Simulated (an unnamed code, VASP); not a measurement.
# AlPt2 (Pt-Al-Pt stack, (100) layers) in two plane-wave programs, part 2 of 2

Wanted: the spread between two codes on one cell, functional and k mesh. The cell is taken from a series of runs on this material, whose earlier steps may have relaxed, scaled, displaced or heated it; both programs get it as it stands.

VASP 6.6.1 and the unnamed code.

So far. Step 4 (Comparison): The forces differ by 1.3 meV/Å r.m.s., which is 0.1 % of the r.m.s. force of 1.235 eV/Å (both taken over all components). Where the cell holds vacuum, a pressure given here is an average over it and none of the material.

## (5) VASP: zone-centre phonons, PBEsol

Level of this step: PBEsol; plane waves and PAW (Pt, Al) (VASP).

Second derivatives magnify differences that forces hide, and they need a tight electronic threshold.

Contents of INCAR:

```
SYSTEM = AlPt2
PREC = Accurate
ENCUT = 500
EDIFF = 1E-08
NELM = 120
ISMEAR = 1
SIGMA = 0.2
LREAL = .FALSE.
ALGO = Normal
GGA = PS
NBANDS = 17
LASPH = .TRUE.
LORBIT = 11
LWAVE = .FALSE.
LCHARG = .FALSE.
ISIF = 2
IBRION = 8
GGA_COMPAT = .FALSE.
NELMDL = -8
```

Contents of POSCAR:

```
AlPt2
1.0
    2.7434642420      0.0000000000      0.0000000000
    0.0000000000      2.7434642420      0.0000000000
    0.0000000000      0.0000000000     31.9000003000
Pt Al
2 1
Direct
    0.0000000000      0.0000000000      0.1833965240
    0.0000000000      0.0000000000      0.2883903054
    0.5000000000      0.5000000000      0.2358934147
```

Contents of KPOINTS:

```
Automatic mesh
0
Gamma
9 9 1
0 0 0
```

Potentials, in the order of the species: Pt and Al (PBE family, release 64).

Run with:

```bash
> mpirun -np 1 vasp_std
```

Numbers of over 12 decimals in the logs are rounded to 6 here.

The log of the run:

```text
[banner, memory and clock lines left out]
running    1 mpi-ranks, on    1 nodes
[...]
[... a notice as in an earlier step ...]

 LDA part: xc-table for (Slater+PW92), standard interpolation
 POSCAR, INCAR and KPOINTS ok, starting setup
[...]
entering main loop
       N       E                     dE             d eps       ncg     rms          rms(c)
DAV:   1     0.157973549054E+03    0.15797E+03   -0.77238E+03   510   0.946E+02
DAV:   2    -0.105315526082E+02   -0.16851E+03   -0.15928E+03   777   0.186E+02
DAV:   3    -0.206799225075E+02   -0.10148E+02   -0.98954E+01   640   0.535E+01
DAV:   4    -0.208112341806E+02   -0.13131E+00   -0.13091E+00   740   0.680E+00
[...]
DAV:  26    -0.190639106462E+02   -0.41993E-07   -0.13885E-10   507   0.674E-05    0.549E-05
DAV:  27    -0.190639106884E+02   -0.42250E-07   -0.27157E-10   495   0.564E-05    0.677E-06
DAV:  28    -0.190639106951E+02   -0.67007E-08   -0.10250E-11   468   0.271E-05
   1 F= -.19063911E+02 E0= -.19063017E+02  d E =-.267979E-02
[...]
RMM:   9    -0.487480165017E-02   -0.47724E-07   -0.56157E-10  1422   0.764E-05    0.170E-05
RMM:  10    -0.487483592357E-02   -0.34273E-07   -0.17255E-09  1439   0.367E-05    0.142E-06
RMM:  11    -0.487483554609E-02    0.37747E-09   -0.79079E-09  1472   0.873E-06    0.152E-06
 first order change of Fermi-energy   0.58506E-04
 force on displaced ion       3 direction 1 :  -5.709   0.000   0.000
 Linear response progress:
  Degree of freedom:   4/  4
       N       E                     dE             d eps       ncg     rms          rms(c)
RMM:   1    -0.373865465832E-01   -0.37387E-01   -0.61959E-02  1374   0.128E+00
RMM:   2    -0.200574660695E-01    0.17329E-01   -0.25845E-03   789   0.302E-01    0.150E-01
RMM:   3    -0.200444264780E-01    0.13040E-04   -0.11994E-03   852   0.150E-01    0.106E-01
RMM:   4    -0.199748292251E-01    0.69597E-04   -0.47065E-04   868   0.104E-01    0.674E-02
[...]
RMM:  13    -0.198981313576E-01   -0.23674E-07   -0.57735E-08   921   0.997E-05    0.190E-05
RMM:  14    -0.198981109237E-01    0.20434E-07   -0.11221E-07   931   0.548E-05    0.112E-05
RMM:  15    -0.198981128674E-01   -0.19436E-08   -0.22714E-08   922   0.321E-05    0.420E-06
 first order change of Fermi-energy  -0.14553E-04
 force on displaced ion       3 direction 3 :  -0.000   0.000 -14.254
 Linear response finished
```

OUTCAR, selected parts (step 5):

```text
  Total       -0.0090487     -0.0090487      0.0356295      0.0000000      0.0000000      0.0000000
  in kB       -0.0603823     -0.0603823      0.2377555      0.0000000      0.0000000      0.0000000
  external PRESSURE =       0.0389970 kB  Pullay stress =       0.0000000 kB

 POSITION                                       TOTAL-FORCE (eV/Angst)
 -----------------------------------------------------------------------------------
      0.00000      0.00000      5.85035        -0.000000      0.000000     -0.017378
      0.00000      0.00000      9.19965        -0.000000      0.000000      0.017378
      1.37173      1.37173      7.52500         0.000000      0.000000     -0.000000
 -----------------------------------------------------------------------------------
    total drift:                                0.000000      0.000000     -0.000034

[... 2 further parts left out ...]
```

## (6) the unnamed code: zone-centre phonons, PBEsol

The same cell, functional, mesh and smearing now go to the unnamed code, which takes its cutoff from its data sets.

The cell is taken from a series of runs on this material, whose earlier steps may have relaxed, scaled, displaced or heated it; both programs get it as it stands.

Contents of input.yaml:

```yaml
crystal:
  lattice:
    - [2.743464242, 0.0, 0.0]
    - [0.0, 2.743464242, 0.0]
    - [0.0, 0.0, 31.9000003]
  atoms:
    - { symbol: Pt, position: [0.0, 0.0, 0.183396524] }
    - { symbol: Al, position: [0.5, 0.5, 0.2358934147] }
    - { symbol: Pt, position: [0.0, 0.0, 0.2883903054] }
  periodic: [true, true, false]
kpoints:
  mp_grid: { grid: [9, 9, 1] }
hamiltonian:
  xc: pbesol
  pseudopotentials: { kind: paw, paw: { folder: soft_1 }, xc_functional: pbe }
scf:
  occupations: { method: methfessel_paxton, width: 0.2 }
output:
  eigenvalues: true
phonons:
  method: dfpt
  qmesh: [3, 3, 1]
  temperatures: { t_max: 1000, t_step: 50 }
  qpath:
    path: [[0.0, 0.0, 0.0], [0.0, 0.5, 0.0], [0.5, 0.5, 0.0], [0.0, 0.0, 0.0]]
    npoints: 10
  electrical_resistivity:
    mesh: [12, 12, 1]
    temperatures: [20.0, 50.0, 77.0, 100.0, 150.0, 200.0, 300.0, 400.0, 600.0, 800.0]
  superconductivity: { mesh: [12, 12, 1] }
```

Run with:

```bash
> dft run input.yaml --threads 4 --pin off --max-ram 12288MiB --backend cpu --events-out ev --progress --plain --runs-dir out
```

The log of the run:

```text
[...]
vibrations of 9 cells: unjudged by the run; compare a larger repeat
  the changes of the potential over all sites missed a rigid shift's by 1.02 % (the site terms' by 0.01 %)
[the section on superconductivity is kept apart]
[key lines of the parts left out:]
SCF converged after 11 iterations
Free energy (F): -25296.347010 eV
Fermi energy:    -5.304596 eV
```

Wall time 4.3 min (4 threads of Arm Neoverse V1, shared host); peak memory 3.6 GiB.

## (7) Differences

What differs besides the data sets and the points named for the pairs above, as far as they apply: the unnamed code cuts the interaction across the vacuum, VASP repeats the sheet without a dipole correction; VASP's run holds the zone centre alone; the data sets hold 39 valence electrons in the unnamed code (on its PAW soft_1 files) and 23 in VASP; the cutoff is 420 eV in the unnamed code and 500 eV in VASP. Total energies have different zeros and are not compared.

Compared:

```tsv
quantity	unnamed code	VASP	difference
optical mode 1 to 2 (cm⁻¹)	54.5	54.9	-0.84 %
optical mode 3 (cm⁻¹)	124.1	124.9	-0.60 %
optical mode 4 to 5 (cm⁻¹)	245.9	248.0	-0.85 %
optical mode 6 (cm⁻¹)	390.7	391.9	-0.32 %
```

Modes are paired by rising frequency, not by their patterns, so a pair may set unlike modes beside each other; they are those without the splitting of longitudinal modes. Where the cell holds vacuum, a pressure given here is an average over it and none of the material.

## (8) What came out

* r.m.s. force difference (single point, PBEsol): 0.10 % of the r.m.s. force
* r.m.s. difference of the optical zone-centre modes, each program's sorted by frequency (zone-centre phonons, PBEsol): 1.4 cm⁻¹
* difference in optical mode 4 to 5 (zone-centre phonons, PBEsol): -0.8 %

**Reading.** The r.m.s. force difference is 0.10 % of the r.m.s. force (single point, PBEsol), within the 3 % picked in this series as the mark of a large difference. The data sets hold unlike numbers of valence electrons (39 in the unnamed code and 23 in VASP), so part of the differences may come from the potentials. Among the rows given in per cent, the largest difference of the zone-centre phonons, PBEsol pair is in optical mode 4 to 5, -0.8 %. Such differences can come from data sets, numerical settings and the points named under the comparisons, not from the functional's error against experiment.

[Lines on the potential files, build, host, timing and source positions are cut from VASP's logs without a mark.]

[Logs are printed without paths, hosts, clocks, repeated set-up lines and the standing remarks that a program may print on its own settings, such as how far it seeks lower states.]

[Hosts, paths, dates, database ids (printed as entryN), source tags and the programs' standing remarks are cut or masked in the printed files.]

[VASP runs that did not converge can be left out without a line of their own.]
